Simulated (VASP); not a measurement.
Input for VASP

### INCAR
```
SYSTEM = Cu3Au
PREC = Accurate
ENCUT = 400
EDIFF = 1E-6
NELM = 100
ALGO = Normal
LREAL = .FALSE.
LASPH = .TRUE.
ISMEAR = 1
SIGMA = 0.1
GGA = PE
LMAXMIX = 6
LWAVE = .FALSE.
LCHARG = .FALSE.
ISIF = 2
NBANDS = 20
```

File POSCAR:
```
Cu3Au
1
    3.7500000000     0.0000000000     0.0000000000
    0.0000000000     3.7500000000     0.0000000000
    0.0000000000     0.0000000000     3.7500000000
Cu Au
3 1
Direct
  0.0000000000   0.5000000000   0.5000000000
  0.5000000000   0.0000000000   0.5000000000
  0.5000000000   0.5000000000   0.0000000000
  0.0000000000   0.0000000000   0.0000000000
```

### KPOINTS
```
Automatic mesh
0
Gamma
6 6 6
0 0 0
```

POTCAR, in this order: Cu Au (PBE.64 set). Program: vasp_std.

Output

### standard output
```
 POSCAR found type information on POSCAR CuAu
 POSCAR found :  2 types and       4 ions
 Reading from existing POTCAR
 Reading from existing POTCAR
 LDA part: xc-table for (Slater+PW92), standard interpolation

 -----------------------------------------------------------------------------
|                                                                             |
|     EEEEEEE  RRRRRR   RRRRRR   OOOOOOO  RRRRRR      ###     ###     ###     |
|     E        R     R  R     R  O     O  R     R     ###     ###     ###     |
|     E        R     R  R     R  O     O  R     R     ###     ###     ###     |
|     EEEEE    RRRRRR   RRRRRR   O     O  RRRRRR       #       #       #      |
|     E        R   R    R   R    O     O  R   R                               |
|     E        R    R   R    R   O     O  R    R      ###     ###     ###     |
|     EEEEEEE  R     R  R     R  OOOOOOO  R     R     ###     ###     ###     |
|                                                                             |
|     The number of bands is not sufficient to hold all electrons. I am       |
|     sorry, but this calculation does not make sense. If you want to         |
|     calculate only selected states, you need to set either EFERMI or        |
|     EREF. EREF specifies around which energy states are supposed to be      |
|     calculated.                                                             |
|     I found NBANDS = 20, NELECT = 44.                                       |
|                                                                             |
|       ---->  I REFUSE TO CONTINUE WITH THIS SICK JOB ... BYE!!! <----       |
|                                                                             |
 -----------------------------------------------------------------------------
```

**Question.** Read input and log: which fault does this run have?
A) fractional coordinates stand under the word Cartesian
B) NBANDS is too small to hold all electrons
C) ICHARG = 11 asks for a fixed density, but there is no CHGCAR
D) the lattice vectors form a left-handed set

**Answer.** B, NBANDS is too small to hold all electrons. VASP stops with an error: The number of bands is not sufficient to hold all electrons. I am sorry, but this calculation does not make sense. If you want to calculate only selected states, you need to set either EFERMI or EREF. EREF specifies around which energy states are supposed to be calculated. I found NBANDS = 20, NELECT = 44. ----> I REFUSE TO CONTINUE WITH THIS SICK JOB ... BYE!!! <----

To mend it, remove NBANDS.

The mended run (PBE GGA, plane waves, VASP's PBE PAW potentials (set 64)) converges, and its OSZICAR ends with
```
   1 F= -.14565260E+02 E0= -.14565767E+02  d E =0.152162E-02
```

The compound is Cu3Au in the L1_2 structure. The cell was not relaxed at this level.
